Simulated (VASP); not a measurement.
# EuBe2 (Fm-3m) in VASP: a series of runs, part 2 of 2

VASP 6.6.1.

**3. Relaxation of cell and atoms, PBE, collinear spin, typed start (species swapped into the CeO2 type (Fm-3m, No. 225))**

Contents of INCAR:

```
PREC = Accurate
ENCUT = 600
EDIFF = 1E-6
ISMEAR = 0
SIGMA = 0.1
LREAL = False
LASPH = True
NELM = 150
ALGO = Normal
ISIF = 3
LWAVE = False
LCHARG = False
ISPIN = 2
MAGMOM = 7 0 0
LORBIT = 11
LMAXMIX = 6
GGA = PE
IBRION = 2
NSW = 90
EDIFFG = -0.04
```

Contents of KPOINTS:

```
regular mesh
0
Gamma
  6 6 6
```

Contents of POSCAR:

```
EuBe2
1.0
    0.0000000000      2.6325542800      2.6325542800
    2.6325542800      0.0000000000      2.6325542800
    2.6325542800      2.6325542800      0.0000000000
Eu Be
1 2
Direct
    0.0000000000      0.0000000000      0.0000000000
    0.2500000000      0.2500000000      0.2500000000
    0.7500000000      0.7500000000      0.7500000000
```

Potentials or basis: VASP PAW PBE potentials, release 64 (Eu, Be).

Started as:

```sh
cat potpaw_PBE.64/Eu/POTCAR potpaw_PBE.64/Be/POTCAR > POTCAR
mpirun -np 1 vasp_std > vasp.out
```

OUTCAR:

```text
PREC = Accurate
   ENCUT = 600
   EDIFF = 1E-6
   ISMEAR = 0
   LREAL = False
   LASPH = True
   NELM = 150
   ISIF = 3
   ISPIN = 2
   LORBIT = 11
   GGA = PE
   IBRION = 2
   NSW = 90
   EDIFFG = -0.04

 ion  position               nearest neighbor table
   1  0.000  0.000  0.000-   3 2.28   3 2.28   3 2.28   2 2.28   3 2.28   2 2.28   2 2.28   2 2.28

   2  0.250  0.250  0.250-   1 2.28   1 2.28   1 2.28   1 2.28
   3  0.750  0.750  0.750-   1 2.28   1 2.28   1 2.28   1 2.28

  LATTYP: Found a face centered cubic cell.
 ALAT       =     5.2651085600

  Lattice vectors:

 A1 = (   0.0000000000,   2.6325542800,   2.6325542800)
 A2 = (   2.6325542800,   0.0000000000,   2.6325542800)
 A3 = (   2.6325542800,   2.6325542800,   0.0000000000)

Analysis of symmetry for initial positions (statically):
=====================================================================
 Subroutine PRICEL returns:
 Original cell was already a primitive cell.

 Routine SETGRP: Setting up the symmetry group for a
 face centered cubic supercell.

 Subroutine GETGRP returns: Found 48 space group operations
 (whereof 48 operations were pure point group operations)
 out of a pool of 48 trial point group operations.

The static configuration has the point symmetry O_h .

Analysis of symmetry for dynamics (positions and initial velocities):
=====================================================================
 Subroutine PRICEL returns:
 Original cell was already a primitive cell.

 Routine SETGRP: Setting up the symmetry group for a
 face centered cubic supercell.

 Subroutine GETGRP returns: Found 48 space group operations
 (whereof 48 operations were pure point group operations)
 out of a pool of 48 trial point group operations.

The dynamic configuration has the point symmetry O_h .

Analysis of structural, dynamic, and magnetic symmetry:
=====================================================================
 Subroutine PRICEL returns:
 Original cell was already a primitive cell.

 Routine SETGRP: Setting up the symmetry group for a
 face centered cubic supercell.

 Subroutine GETGRP returns: Found 48 space group operations
 (whereof 48 operations were pure point group operations)
 out of a pool of 48 trial point group operations.

The overall configuration has the point symmetry O_h .

 Subroutine INISYM returns: Found 48 space group operations
 (whereof 48 operations are pure point group operations),
 and found     1 'primitive' translations

----------------------------------------------------------------------------------------

                                     Primitive cell

  volume of cell :      36.4890

  direct lattice vectors                    reciprocal lattice vectors
     0.000000000  2.632554280  2.632554280    -0.189929607  0.189929607  0.189929607
     2.632554280  0.000000000  2.632554280     0.189929607 -0.189929607  0.189929607
     2.632554280  2.632554280  0.000000000     0.189929607  0.189929607 -0.189929607

  length of vectors
     3.722993966  3.722993966  3.722993966     0.328967729  0.328967729  0.328967729

  position of ions in fractional coordinates (direct lattice)
     0.000000000  0.000000000  0.000000000
     0.250000000  0.250000000  0.250000000
     0.750000000  0.750000000  0.750000000

  ion indices of the primitive-cell ions
   primitive index   ion index
                 1           1
[... 35 lines left out ...]
  0.166667  0.166667  0.000000      6.000000
  0.333333  0.166667  0.000000     24.000000
[... 8 lines left out ...]
 -0.333333  0.333333  0.166667     24.000000
 -0.333333  0.500000  0.166667     12.000000
   k-points           NKPTS =     16   k-points in BZ     NKDIM =     16   number of bands    NBANDS=     18
   number of dos      NEDOS =    301   number of ions     NIONS =      3
   total plane-waves  NPLWV =  27000
   dimension x,y,z NGX =    30 NGY =   30 NGZ =   30
   dimension x,y,z NGXF=    60 NGYF=   60 NGZF=   60
   ions per type =               1   2
   NGX,Y,Z   is equivalent  to a cutoff of  13.40, 13.40, 13.40 a.u.
   NGXF,Y,Z  is equivalent  to a cutoff of  26.79, 26.79, 26.79 a.u.
 SYSTEM =  unknown system
   PREC   = accura    normal or accurate (medium, high low for compatibility)
   ISTART =      0    job   : 0-new  1-cont  2-samecut
   ICHARG =      2    charge: 1-file 2-atom 10-const
   ISPIN  =      2    spin polarized calculation?
   LNONCOLLINEAR =      F non collinear calculations
   LSORBIT =      F    spin-orbit coupling
   LASPH  =      T    aspherical Exc in radial PAW
   ENCUT  =  600.0 eV  44.10 Ry    6.64 a.u.   7.44  7.44  7.44*2*pi/ulx,y,z
   NELM   =    150;   NELMIN=  2; NELMDL= -5     # of ELM steps
   EDIFF  = 0.1E-05   stopping-criterion for ELM
   LREAL  =      F    real-space projection
   EDIFFG = -.4E-01   stopping-criterion for IOM
   NSW    =     90    number of steps for IOM
   IBRION =      2    ionic relax: 0-MD 1-quasi-New 2-CG
   NFREE  =      1    steps in history (QN), initial steepest desc. (CG)
   ISIF   =      3    stress and relaxation
   ISYM   =      2    0-nonsym 1-usesym 2-fastsym
   POTIM  = 0.5000    time-step for ionic-motion
   TEBEG  =    0.0;   TEEND  =   0.0 temperature during run
   PSTRESS=    0.0 pullay stress
   NELECT =      21.0000    total number of electrons
   NUPDOWN=      -1.0000    fix difference up-down
   EMIN   =  10.00;   EMAX   =-10.00  energy-range for DOS
   EFERMI =   0.00;   METHOD = LEGACY
   ISMEAR =     0;   SIGMA  =   0.10  broadening in eV -4-tet -1-fermi 0-gaus
   EFERMI_NEDOS =   21; number of points for ismear=-14 and -15
   IALGO  =     38    algorithm
   IMIX   =      4    mixing-type and parameters
     AMIX     =   0.40;   BMIX     =  1.00
     AMIX_MAG =   1.60;   BMIX_MAG =  1.00
  volume/ion in A,a.u.               =      12.16        82.08
  Fermi-wavevector in a.u.,A,eV,Ry     =   1.361739  2.573314 25.229740  1.854334
  Thomas-Fermi vector in A             =   2.488289
   LORBIT       =     11    0 simple, 1 ext, 2 COOP (PROOUT), +10 PAW based schemes
   GGA     = PE    functional components
   LHFCALC =     F    Hartree Fock is set to
   AEXX    =    0.0000 exact exchange contribution
   IVDW    =     0    specifies the selected vdW correction
   LEPSILON=     F    determine dielectric tensor
   LRPA    =     F    only Hartree local field effects (RPA)
 conjugate gradient relaxation of ions
 spin polarized calculation
 Gauss-broadening in eV      SIGMA  =   0.10
  energy-cutoff  :      600.00
  volume of cell :       36.49
 maximum number of plane-waves:      1243
 NGX is ok and might be reduce to    30
   NGX = 15   NGY = 15   NGZ = 15

--------------------------------------- Ionic step        1  -------------------------------------------

 number of electron      20.9999998 magnetization       6.9213181

 Free energy of the ion-electron system (eV)
  ---------------------------------------------------
  ext. energy  EPLUGINS =         0.00000000
  ---------------------------------------------------
  free energy    TOTEN  =       -12.04652549 eV

  energy without entropy =      -12.03557206  energy(sigma->0) =      -12.04104878

 E-fermi :   4.8015     XC(G=0): -11.4500

 val. band max:        4.7206614989   @ k =   0.3333   0.1667   0.0000
 cond. band min:       4.8211023131   @ k =  -0.3333   0.3333   0.0000
 fundamental gap:      0.1004408142
 Fermi energy:         4.8015238467

 spin component 1

 k-point     1 :       0.0000    0.0000    0.0000
  band No.  band energies     occupation
      1     -35.8100      1.00000
      2     -14.3845      1.00000
      3     -14.3845      1.00000
      4     -14.3845      1.00000
      5      -1.4817      1.00000
      6       2.8341      1.00000
[... 850 lines left out ...]
--------------------------------------- Ionic step        6  -------------------------------------------

 number of electron      20.9999998 magnetization      -0.9142173

 Free energy of the ion-electron system (eV)
  ---------------------------------------------------
  ext. energy  EPLUGINS =         0.00000000
  ---------------------------------------------------
  free energy    TOTEN  =       -10.13525237 eV

  energy without entropy =      -10.00097125  energy(sigma->0) =      -10.06811181

 E-fermi :   1.8567     XC(G=0):  -9.1799

 val. band max:        1.8540805824   @ k =  -0.1667   0.1667   0.0000
 cond. band min:       1.8580197617   @ k =  -0.3333   0.3333   0.1667
 fundamental gap:      0.0039391793
 Fermi energy:         1.8567471330

 spin component 1

 k-point     1 :       0.0000    0.0000    0.0000
  band No.  band energies     occupation
      1     -38.3724      1.00000
      2     -17.2970      1.00000
      3     -17.2970      1.00000
      4     -17.2970      1.00000
      5      -3.6198      1.00000
      6       1.0329      1.00000
[... 694 lines left out ...]
  FREE ENERGIE OF THE ION-ELECTRON SYSTEM (eV)
  ---------------------------------------------------
  free  energy   TOTEN  =       -10.1352523722 eV

  energy  without entropy=      -10.0009712548  energy(sigma->0) =      -10.06811181

 reached required accuracy - stopping structural energy minimisation

 total charge

# of ion       s       p       d       f       tot
--------------------------------------------------
    1        2.054   5.632   0.673   6.255  14.614
    2        0.521   0.352   0.000   0.000   0.873
    3        0.521   0.352   0.000   0.000   0.873
--------------------------------------------------
tot          3.095   6.336   0.673   6.255  16.359

 magnetization (x)

# of ion       s       p       d       f       tot
--------------------------------------------------
    1        0.003   0.018   0.024  -1.138  -1.093
    2        0.005   0.036   0.000   0.000   0.041
    3        0.005   0.036   0.000   0.000   0.041
--------------------------------------------------
tot          0.013   0.091   0.024  -1.138  -1.011
```

OSZICAR:

```text
N       E                     dE             d eps       ncg     rms          rms(c)
DAV:   1     0.123332193642E+03    0.12333E+03   -0.89506E+03  1464   0.570E+03
DAV:   2     0.989104366852E+01   -0.11344E+03   -0.10174E+03  1424   0.342E+02
[... 296 lines left out ...]
DAV:  20    -0.101346986515E+02    0.11348E-02   -0.20300E-04  1822   0.166E-01    0.879E-01
DAV:  21    -0.101350313931E+02   -0.33274E-03   -0.37918E-04  1744   0.201E-01    0.229E-01
DAV:  22    -0.101352619957E+02   -0.23060E-03   -0.65657E-05  1718   0.923E-02    0.199E-01
DAV:  23    -0.101352448588E+02    0.17137E-04   -0.11055E-05  1194   0.316E-02    0.562E-02
DAV:  24    -0.101352529326E+02   -0.80738E-05   -0.94987E-07   650   0.158E-02    0.625E-02
DAV:  25    -0.101352523722E+02    0.56037E-06   -0.37752E-07   650   0.107E-02
   6 F= -.10135252E+02 E0= -.10068112E+02  d E =-.111219E-02  mag=    -0.9146
```

Run time: 13 min. Hardware: 1 thread of Intel Xeon Platinum 8259CL at 2.50GHz (Skylake/Cascade Lake), shared host; peak memory 0.22 GiB.

Results:

| Property | Result |
| --- | --- |
| Free energy | -10.1353 eV |
| Relaxed volume | 21.30 Å³/atom |
| Relaxed cell | a = 4.487 Å, b = 4.487 Å, c = 4.487 Å, α = 60.00°, β = 60.00°, γ = 60.00° |
| Space group after relaxing (to 0.05 Å) | Fm-3m (No. 225) |
| Energy gained by relaxing | -637.1 meV/atom |
| Ionic steps | 6 |
| Pressure after relaxing | -0.1 GPa |
| Band gap on the k mesh | none (metal or under the smearing width) |
| Net moment | -0.91 μB per cell |
| Site moments | Eu -1.09; Be +0.04 μB |
| Valence electrons inside the program's atomic spheres | Eu 14.61; Be 0.87 |

Step by step:
```csv
step,energy change (eV),largest force (eV/Å),pressure (GPa),volume (Å³)
1,0.0000,0.0000,51.26,36.49
2,1.9209,0.0000,1.39,61.14
3,1.9126,0.0000,0.35,62.53
4,1.9112,0.0000,0.53,63.15
5,1.9124,0.0000,-0.40,64.39
6,1.9113,0.0000,-0.13,63.89
```

Final structure:
```
Eu Be
1.0
     0.00000    3.17298    3.17298
     3.17298    0.00000    3.17298
     3.17298    3.17298    0.00000
Eu Be
1 2
Direct
  0.00000 0.00000 0.00000
  0.25000 0.25000 0.25000
  0.75000 0.75000 0.75000
```

Levels at points of the mesh, in eV from the Fermi level:
Spin up:
```tsv
k point	band 6	band 7	band 8	band 9	band 10	band 11	band 12	band 13	band 14	band 15
(0.00, 0.00, 0.00)	-0.82	-0.68	-0.68	-0.68	-0.08	-0.08	-0.08	1.41	1.41	1.41
(0.50, 0.00, 0.00)	-2.15	-0.65	-0.06	-0.02	-0.02	-0.01	-0.01	1.18	1.18	1.41
(0.50, 0.50, 0.00)	-1.98	-1.82	-0.62	0.00	0.00	0.11	0.63	0.63	1.30	1.90
```
Spin down:
| k point | band 7 | band 8 | band 9 | band 10 | band 11 | band 12 | band 13 | band 14 |
| --- | --- | --- | --- | --- | --- | --- | --- | --- |
| (0.00, 0.00, 0.00) | -1.08 | -1.08 | -0.62 | -0.62 | -0.62 | -0.02 | -0.02 | -0.02 |
| (0.50, 0.00, 0.00) | -1.17 | -1.16 | -1.07 | -0.02 | 0.03 | 0.03 | 0.05 | 0.05 |
| (0.50, 0.50, 0.00) | -1.75 | -1.20 | -1.20 | -1.14 | 0.07 | 0.07 | 0.17 | 0.80 |

Caveat: the volume moved by over 15 % at a fixed basis, so the end points are rough; spin-orbit coupling is left out, which moves the levels of the heavy elements; the moment fell far below its start of 7 μB, so a state of higher moment may lie lower in energy; without U or exact exchange the f levels are misplaced, which can close gaps and shift moments and volumes. The state reached can hang on the start; a lower one may exist.
